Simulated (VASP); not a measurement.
MgTe (space group P6_3/mmc): computed properties

Level of theory: r2SCAN meta-GGA, VASP's PBE PAW potentials (set 64) (plane waves; VASP).

For MgTe, the space group is P6_3/mmc (194) and the cell is a = b = 4.2111 Å, c = 6.8432 Å, α = β = 90.00°, γ = 120.00°. The volume per atom comes out as 26.27 Å^3/atom, the band gap (over mesh and band path) is 1.34 eV and the smallest direct gap (over mesh and band path) comes out as 2.68 eV. The band-edge character comes out as indirect, Γ to K and the density is 4.80 g/cm³.

```
CELL_PARAMETERS angstrom
      4.21111     0.00000     0.00000
     -2.10555     3.64692     0.00000
      0.00000     0.00000     6.84316
ATOMIC_POSITIONS crystal
  Mg 0.00000 0.00000 0.50000
  Mg 0.00000 0.00000 0.00000
  Te 0.33333 0.66667 0.25000
  Te 0.66667 0.33333 0.75000
```

Unless said otherwise, spin-orbit coupling is left out, though it shifts the bands of the heavy elements here.

The structure comes from a computed database's MgTe entry (P6_3/mmc); how it stands against other phases isn't given here. It was relaxed first. Symmetry was kept, so distortions that lower it aren't found.
